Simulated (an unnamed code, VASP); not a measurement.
# Cross-check of ZrSe2 between VASP and the unnamed code, part 2 of 2

Wanted: the spread between two codes on one cell, functional and k mesh. The cell is taken from a series of runs on this material, whose earlier steps may have relaxed, scaled, displaced or heated it; both programs get it as it stands.

VASP 6.6.1 and the unnamed code.

So far: Starting point; VASP: zone-centre phonons, PBE, pair 1.

### Step 3. The unnamed code: zone-centre phonons, PBE, pair 1

Level of this step: the unnamed code beside VASP: Kohn-Sham DFT, plane waves, PBE (unnamed code).

The unnamed code runs on its PAW soft_1 files.

The same cell, functional and mesh now go to the unnamed code, which takes its cutoff from its data sets.

The input, input.yaml:

```yaml
crystal:
  lattice:
    - [3.7609030733, 0.0, 0.0]
    - [-1.8804515366, 3.2899369724, 0.0]
    - [0.0, 0.0, 29.9272]
  atoms:
    - { symbol: Zr, position: [0.0, 0.0, 0.3341441899] }
    - { symbol: Se, position: [0.3325182668, 0.6650365336, 0.3872987852] }
    - { symbol: Se, position: [0.6674817332, 0.3349634664, 0.2809895946] }
  periodic: [true, true, false]
kpoints:
  mp_grid: { grid: [12, 12, 1] }
hamiltonian:
  xc: pbe
  pseudopotentials: { kind: paw, paw: { folder: soft_1 } }
scf:
  occupations: { method: fixed }
output:
  eigenvalues: true
phonons:
  method: dfpt
```

Command:

```console
dft run input.yaml --threads 4 --pin off --max-ram 16384MiB --backend cpu --events-out ev --progress --plain --runs-dir out
```

Numbers of over 12 decimals in the logs are rounded to 6 here.

Output:

```text
Warning: crystal.symmetry: narrowed to the stabiliser of the run's FFT grids — unitary ops 4 → 2. A phonons.method: dfpt run fills in the rows of the dynamical matrix that it does not solve by its symmetry operations, which is exact only for operations that map its FFT grids onto themselves: filled in by any other, the frequencies could depend on the order in which like atoms are typed, or, by more than the grids' own error, on where the crystal sits among the grids' points. Excluded: 2 operations. The run can therefore solve more perturbations, solve them on more k-points, or both, and cost more. [rest of the remark cut]
Engine: dft, x86_64-unknown-linux-gnu
Pseudopotentials: kind: paw
Pseudopotential: Zr, paw, valence charge 12, recommended cutoff 420 eV (normal), soft_1/Zr.paw
Pseudopotential: Se, paw, valence charge 16, recommended cutoff 420 eV (normal), soft_1/Se.paw
Functional definition: PBE
  parameter kappa = 0.804
  parameter beta = 0.066725
  exchange = pbe_x(kappa = kappa, mu = beta*pi^2/3)
  correlation = pbe_c(beta = beta)
Crystal: 3 atoms, lattice volume = 370.293 Å³
Basis set: ecut = 420 eV, 7253 PW (Γ), exchange–correlation on 54×54×432 points (8 copies of the dense FFT grid, shifted against one another)
Bands: 27, of which v1, the nominal top of the filled ones, is band 22 counted from 1 (21 counted from 0)
Symmetry: 4 space group operations
k-points: 43 of 144 (irreducible under 2 space group operations, time reversal used)
Non-local potential: Zr, projectors of the file, l = 0: 3, l = 1: 2, l = 2: 2, l = 3: 1
Non-local potential: Se, projectors of the file, l = 0: 2, l = 1: 2, l = 2: 3, l = 3: 1
PAW form: soft (Blöchl's): semilocal exchange-correlation on the pseudo side does not see the compensation charge
PAW one-centre angular grid: Zr, 590 points (default); XC on 64 Gauss nodes
PAW one-centre angular grid: Se, 590 points (default); XC on 64 Gauss nodes
Initial density: superposition of atomic densities (neutral atoms: chi_scale 0, normalization atom)
Initial wavefunctions: pseudopotential atomic-orbital guess
Functional: x = pbe(κ = 0.804, μ = 0.219515), c = pbe(β = 0.066725)
SCF iter   1: F=—  HF=-15126.595135 eV  |F-HF|=—  |Δ(HF+E_count)|=         —  Δρ=1.75e-2  dr2=1.76e0  ethr=3.10e-3  ⟨swp⟩=6.7  Hψ=5003  notcnv=0  defer=122
preconditioner: auto → Resta (q_TF=auto, 1.913 Å⁻¹)  ε∞=1.9  [insulator: Δε(μ)=1.011 eV  Ē_g=8.347 eV  n_scr=20 (ndim 8)  ℏωp=7.7 eV  f_vac=0.763  ε∞_Penn≈1.9  vacuum switching on, ρ_ref=5.1e-3 e/Å³]
SCF iter   2: F=—  HF=-15126.153070 eV  |F-HF|=—  |Δ(HF+E_count)|=   4.42e-1  Δρ=7.50e-3  dr2=3.66e-1  ethr=3.10e-3  ⟨swp⟩=4.1  Hψ=2509  notcnv=0  defer=121
SCF iter   3: F=—  HF=-15126.122879 eV  |F-HF|=—  |Δ(HF+E_count)|=   3.02e-2  Δρ=4.84e-3  dr2=1.56e-1  ethr=8.31e-4  ⟨swp⟩=3.7  Hψ=1879  notcnv=0  defer=127
SCF iter   4: F=—  HF=-15126.102919 eV  |F-HF|=—  |Δ(HF+E_count)|=   2.00e-2  Δρ=1.84e-3  dr2=8.78e-3  ethr=3.56e-4  ⟨swp⟩=3.4  Hψ=1899  notcnv=0  defer=129
SCF iter   5: F=—  HF=-15126.104128 eV  |F-HF|=—  |Δ(HF+E_count)|=   1.21e-3  Δρ=2.54e-4  dr2=2.40e-4  ethr=2.00e-5  ⟨swp⟩=3.1  Hψ=2184  notcnv=0  defer=129
SCF iter   6: F=—  HF=-15126.104195 eV  |F-HF|=—  |Δ(HF+E_count)|=   6.73e-5  Δρ=8.93e-5  dr2=1.48e-5  ethr=5.46e-7  ⟨swp⟩=3.3  Hψ=2170  notcnv=0  defer=129
SCF iter   7: F=—  HF=-15126.104206 eV  |F-HF|=—  |Δ(HF+E_count)|=   1.04e-5  Δρ=1.22e-5  dr2=1.01e-6  ethr=3.37e-8  ⟨swp⟩=3.5  Hψ=2395  notcnv=0  defer=127
SCF iter   8: F=—  HF=-15126.104276 eV  |F-HF|=—  |Δ(HF+E_count)|=   7.03e-5  Δρ=4.04e-6  dr2=8.71e-8  ethr=2.29e-9  ⟨swp⟩=3.5  Hψ=2262  notcnv=0  defer=124
SCF iter   9: F=—  HF=-15126.104276 eV  |F-HF|=—  |Δ(HF+E_count)|=   1.76e-8  Δρ=4.05e-7  dr2=5.01e-10  ethr=1.98e-10  ⟨swp⟩=3.2  Hψ=1958  notcnv=0  defer=122
SCF iter  10: F=-15126.104276 eV  HF=-15126.104276 eV  |F-HF|=7.82e-11  |Δ(HF+E_count)|=   1.11e-9  Δρ=8.66e-8  dr2=3.34e-11  ethr=1.00e-12  ⟨swp⟩=24.7  Hψ=11040  notcnv=0
SCF 1 converged in 10 iterations: F = -15126.104276 eV  dr2 = 3.34e-11
  greatest PAW one-centre occupation: 1.000 electrons in one spin orbital (limit 2), on the Se atom at site 2 (counted from 0), in its partial waves of l = 2
DFPT response loops at Γ: preconditioner auto → none (the input reference at scf.mixing.eps_inf says where Resta's filter doesn't serve); β = 0.50; Broyden in place of MSR1
SCF converged after 10 iterations
Free energy (F): -15126.104276 eV
Harris-Foulkes:  -15126.104276 eV  (|F-HF|=7.82e-11)
Internal energy: -15126.104276 eV  (E = F + TS)
E sigma→0 (E₀):  -15126.104276 eV
Fermi energy:    -5.546794 eV
--- Per-component energies (eV) ---
  E_band       = -1523.123794
  E_kinetic    = 536.461522
  E_local      = -88520.385670  (includes V_loc(G=0)·N_el)
  E_nonlocal   = -636.194143
  E_hartree    = 43965.454236
  E_xc         = -325.530846
  E_vxc        = -364.232647  (∫ρ·V_xc dr)
  E_paw        = -7223.318124  (= ΣΔE_a)
  E_vpaw       = -469.680202  (= ΣTr[D̂ρ^β])
  E_aug_tail   = -0.000786  (compensation charges beyond the density's cutoff)
  E_ewald      = 37077.409534
  E_smearing   = -0.000000  (= −TS)
  E_closure    = 0.000000  (closes the sum)
  Σ components = -15126.104276   (vs F -15126.104276, Δ=0.00e0)
--- Band table (eV; the first three rows and the last of 43) ---
  k-point 0: bands = [... 18 lower, -8.0253, -6.7509, -5.6056, -5.5468, -4.4943, -4.4273, -3.9138, -1.1276, ... 1 higher]
  k-point 1: bands = [... 18 lower, -7.9917, -6.5647, -6.1896, -5.7970, -4.4181, -4.1534, -3.7455, -1.5662, ... 1 higher]
  k-point 2: bands = [... 18 lower, -7.9137, -7.2036, -6.3382, -6.1966, -4.5379, -3.6991, -3.4126, -2.0060, ... 1 higher]
  k-point 42: bands = [... 18 lower, -8.1909, -7.9329, -7.8793, -7.0665, -3.9237, -3.5236, -2.7290, -1.7660, ... 1 higher]
--- Phonons (Γ-DFPT): 9 representative perturbations + reference, on 43 of 144 k-points (Σ response iterations 42) ---
  ASR residual: 9.388e-5 → 0.000e0 eV/Å²; symmetrization residual: 1.227e-5 eV/Å²
  The last average, over the group as it would stand without the narrowing to the FFT grids, took up to 1.434e-5 eV/Å² of the zone centre's force constants
  ASR residual per site (eV/Å²): 9.39e-5 8.91e-5 5.43e-5
  Γ frequencies (cm⁻¹): 0.00 0.00 0.00 96.44 97.25 139.26 139.72 184.76 251.86
  non-analytic LO–TO correction: not included (Born effective charges unavailable; polar crystals: no LO–TO splitting at Γ)
```

It took 51 s on 4 threads of AMD EPYC 9R45 (Zen 5), shared host; peak memory 1.8 GiB.

### Step 4. Comparison

Known differences besides the potentials themselves: fixed occupations in the unnamed code, narrow Gaussian smearing in VASP; the unnamed code cuts the interaction across the vacuum, VASP repeats the sheet without a dipole correction; the data sets hold 44 valence electrons in the unnamed code (on its PAW soft_1 files) and 24 in VASP; the cutoff is 420 eV in the unnamed code and 500 eV in VASP. Total energies have different zeros and are not compared.

The two programs side by side:

```tsv
quantity	unnamed code	VASP	difference
optical mode 1 (cm⁻¹)	96.4	99.2	-2.76 %
optical mode 2 (cm⁻¹)	97.2	99.9	-2.65 %
optical mode 3 (cm⁻¹)	139.3	139.6	-0.23 %
optical mode 4 (cm⁻¹)	139.7	140.2	-0.33 %
optical mode 5 (cm⁻¹)	184.8	185.2	-0.26 %
optical mode 6 (cm⁻¹)	251.9	252.1	-0.08 %
```

Modes are paired by rising frequency, not by their patterns, so a pair may set unlike modes beside each other; they are those without the splitting of longitudinal modes. Where the cell holds vacuum, a pressure given here is an average over it and none of the material.

### Step 5. VASP: zone-centre phonons, PBE, pair 2

Second derivatives magnify differences that forces hide, and they need a tight electronic threshold.

The input, INCAR:

```
SYSTEM = ZrSe2
PREC = Accurate
ENCUT = 500
EDIFF = 1E-08
NELM = 120
ISMEAR = 0
SIGMA = 0.01
LREAL = .FALSE.
ALGO = Normal
GGA = PE
NBANDS = 18
LASPH = .TRUE.
LORBIT = 11
LWAVE = .FALSE.
LCHARG = .FALSE.
ISIF = 2
IBRION = 8
GGA_COMPAT = .FALSE.
EFERMI = MIDGAP
NELMDL = -8
KPAR = 2
```

The input, POSCAR:

```
ZrSe2
1.0
    3.7988919932      0.0000000000      0.0000000000
   -1.8994459966      3.2570376026      0.0000000000
    0.0000000000      0.0000000000     29.9272000000
Zr Se
1 2
Direct
    0.0000000000      0.0000000000      0.3341441899
    0.3341711602      0.6683423203      0.3872989350
    0.6658288398      0.3316576797      0.2809894448
```

The input, KPOINTS:

```
Automatic mesh
0
Gamma
12 12 1
0 0 0
```

The projector-augmented-wave data sets are Zr_sv and Se (PBE family, release 64).

Command:

```console
mpirun -np 2 vasp_std
```

Output:

```text
[... set-up lines as in an earlier step ...]
 entering main loop
       N       E                     dE             d eps       ncg     rms          rms(c)
DAV:   1     0.170170856118E+03    0.17017E+03   -0.94705E+03  1964   0.923E+02
DAV:   2     0.395652280138E+00   -0.16978E+03   -0.16612E+03  2120   0.210E+02
DAV:   3    -0.203653679672E+02   -0.20761E+02   -0.20711E+02  2786   0.680E+01
DAV:   4    -0.212391607451E+02   -0.87379E+00   -0.87252E+00  2310   0.116E+01
[...]
DAV:  26    -0.195920898118E+02   -0.13345E-06    0.77077E-10  1484   0.725E-05    0.373E-05
DAV:  27    -0.195920898483E+02   -0.36532E-07    0.12313E-09  1348   0.368E-05    0.725E-06
DAV:  28    -0.195920898581E+02   -0.97643E-08    0.13344E-09  1188   0.210E-05
   1 F= -.19592090E+02 E0= -.19592090E+02  d E =0.000000E+00
 Linear response reoptimize wavefunctions to high precision
DAV:   1    -0.195920898602E+02   -0.21614E-08    0.13699E-09  1384   0.898E-06
DAV:   2    -0.195920898602E+02    0.23647E-10    0.13685E-09  1020   0.305E-06
[...]
RMM:  17    -0.802947643088E-01    0.10515E-07    0.42707E-08  4067   0.443E-05    0.960E-07
RMM:  18    -0.802947703008E-01   -0.59920E-08   -0.15924E-07  3887   0.392E-05    0.197E-06
RMM:  19    -0.802947685983E-01    0.17025E-08    0.23647E-09  3888   0.358E-05    0.652E-07
 first order change of Fermi-energy  -0.83878E-01
 force on displaced ion       2 direction 2 :  -0.000  -3.359  -0.101
 Linear response progress:
  Degree of freedom:   6/  6
       N       E                     dE             d eps       ncg     rms          rms(c)
RMM:   1    -0.123756321584E+00   -0.12376E+00   -0.97017E-03  3928   0.129E+00
RMM:   2    -0.116075385198E+00    0.76809E-02   -0.68283E-03  3038   0.388E-01    0.153E-01
RMM:   3    -0.116139739085E+00   -0.64354E-04   -0.71580E-04  3119   0.134E-01    0.106E-01
RMM:   4    -0.116272431942E+00   -0.13269E-03   -0.27508E-04  3417   0.700E-02    0.319E-02
[...]
RMM:  17    -0.116291979250E+00   -0.29093E-07   -0.18044E-07  3895   0.597E-05    0.378E-06
RMM:  18    -0.116291999680E+00   -0.20430E-07   -0.38542E-08  3611   0.528E-05    0.204E-06
RMM:  19    -0.116292009500E+00   -0.98203E-08   -0.31761E-08  3896   0.438E-05    0.939E-07
 first order change of Fermi-energy  -0.12821E+00
 force on displaced ion       2 direction 3 :  -0.000  -0.084  -8.360
 Linear response finished
```

OUTCAR, selected parts (step 5):

```text
  Total        0.1491606      0.5486850      0.0456975      0.0000000     -0.0018628      0.0000000
  in kB        0.6453850      2.3740392      0.1977232      0.0000000     -0.0080598      0.0000000
  external PRESSURE =       1.0723825 kB  Pullay stress =       0.0000000 kB

 POSITION                                       TOTAL-FORCE (eV/Angst)
 -----------------------------------------------------------------------------------
      0.00000      0.00000     10.00000         0.000000      0.000000      0.000000
      0.00000      2.17682     11.59077        -0.000000     -0.000559      0.017571
      1.89945      1.08022      8.40923         0.000000      0.000559     -0.017571
 -----------------------------------------------------------------------------------
    total drift:                               -0.000000      0.000001      0.000014

[... 1 part as in an earlier step ...]

[... 1 further part left out ...]
```

### Step 6. The unnamed code: zone-centre phonons, PBE, pair 2

The same cell, functional and mesh now go to the unnamed code, which takes its cutoff from its data sets.

The cell is taken from a series of runs on this material, whose earlier steps may have relaxed, scaled, displaced or heated it; both programs get it as it stands.

input.yaml, the sections that differ from step 3:

```yaml
crystal:
  lattice:
    - [3.7988919932, 0.0, 0.0]
    - [-1.8994459966, 3.2570376026, 0.0]
    - [0.0, 0.0, 29.9272]
  atoms:
    - { symbol: Zr, position: [0.0, 0.0, 0.3341441899] }
    - { symbol: Se, position: [0.3341711601, 0.6683423203, 0.387298935] }
    - { symbol: Se, position: [0.6658288399, 0.3316576797, 0.2809894448] }
  periodic: [true, true, false]
# kpoints, hamiltonian, scf, output, phonons: as in step 3
```

Command:

```console
dft run input.yaml --threads 4 --pin off --max-ram 16384MiB --backend cpu --events-out ev --progress --plain --runs-dir out
```

Output:

```text
[...]
Crystal: 3 atoms, lattice volume = 370.293 Å³
Basis set: ecut = 420 eV, 7261 PW (Γ), exchange–correlation on 54×54×432 points (8 copies of the dense FFT grid, shifted against one another)
Bands: 27, of which v1, the nominal top of the filled ones, is band 22 counted from 1 (21 counted from 0)
Symmetry: 4 space group operations
[...]
k-point 2: bands = [... 18 lower, -7.9780, -7.1565, -6.3165, -6.2812, -4.4925, -3.7430, -3.4353, -1.9800, ... 1 higher]
  k-point 42: bands = [... 18 lower, -8.2052, -7.9191, -7.8904, -7.0566, -3.9014, -3.4928, -2.8433, -1.7324, ... 1 higher]
[...]
ASR residual: 9.888e-5 → 0.000e0 eV/Å²; symmetrization residual: 1.273e-5 eV/Å²
[...]
ASR residual per site (eV/Å²): 5.60e-5 9.89e-5 7.38e-5
  Γ frequencies (cm⁻¹): 0.00 0.00 0.00 96.62 97.08 139.25 139.72 184.76 251.86
[...]
[key lines of the parts left out:]
SCF converged after 10 iterations
Free energy (F): -15126.104290 eV
Fermi energy:    -5.547649 eV
```

The job ended after 57 s (4 threads of AMD EPYC 9R45 (Zen 5), shared host; peak memory 1.8 GiB).

### Step 7. Side by side

What differs besides the data sets and the points named for the pairs above, as far as they apply: the data sets hold 44 valence electrons in the unnamed code (on its PAW soft_1 files) and 24 in VASP. Total energies have different zeros and are not compared.

The two programs side by side:

```tsv
quantity	unnamed code	VASP	difference
optical mode 1 (cm⁻¹)	96.6	99.6	-2.97 %
optical mode 2 (cm⁻¹)	97.1	99.8	-2.77 %
optical mode 3 (cm⁻¹)	139.2	139.7	-0.29 %
optical mode 4 (cm⁻¹)	139.7	140.1	-0.24 %
optical mode 5 (cm⁻¹)	184.8	185.2	-0.25 %
optical mode 6 (cm⁻¹)	251.9	252.1	-0.09 %
```

Modes are paired by rising frequency, not by their patterns, so a pair may set unlike modes beside each other; they are those without the splitting of longitudinal modes. Where the cell holds vacuum, a pressure given here is an average over it and none of the material.

### Step 8. What came out

| Quantity | Value |
| --- | --- |
| r.m.s. difference of the optical zone-centre modes, each program's sorted by frequency (zone-centre phonons, PBE, pair 1) | 1.6 cm⁻¹ |
| difference in optical mode 1 (zone-centre phonons, PBE, pair 1) | -2.8 % |
| r.m.s. difference of the optical zone-centre modes, each program's sorted by frequency (zone-centre phonons, PBE, pair 2) | 1.7 cm⁻¹ |
| difference in optical mode 1 (zone-centre phonons, PBE, pair 2) | -3.0 % |

The r.m.s. difference of the optical zone-centre modes, each program's sorted by frequency is 1.6 cm⁻¹ (zone-centre phonons, PBE, pair 1). The data sets hold unlike numbers of valence electrons (44 in the unnamed code and 24 in VASP), so part of the differences may come from the potentials. Among the rows given in per cent, the largest difference of the zone-centre phonons, PBE, pair 1 pair is in optical mode 1, -2.8 %. Among the rows given in per cent, the largest difference of the zone-centre phonons, PBE, pair 2 pair is in optical mode 1, -3.0 %. Such differences can come from data sets, numerical settings and the points named under the comparisons, not from the functional's error against experiment.

[Lines on the potential files, build, host, timing and source positions are cut from VASP's logs without a mark.]

[Logs are printed without paths, hosts, clocks, repeated set-up lines and the standing remarks that a program may print on its own settings, such as how far it seeks lower states.]

[Hosts, paths, dates, database ids (printed as entryN), source tags and the programs' standing remarks are cut or masked in the printed files.]

[VASP runs that did not converge can be left out without a line of their own.]
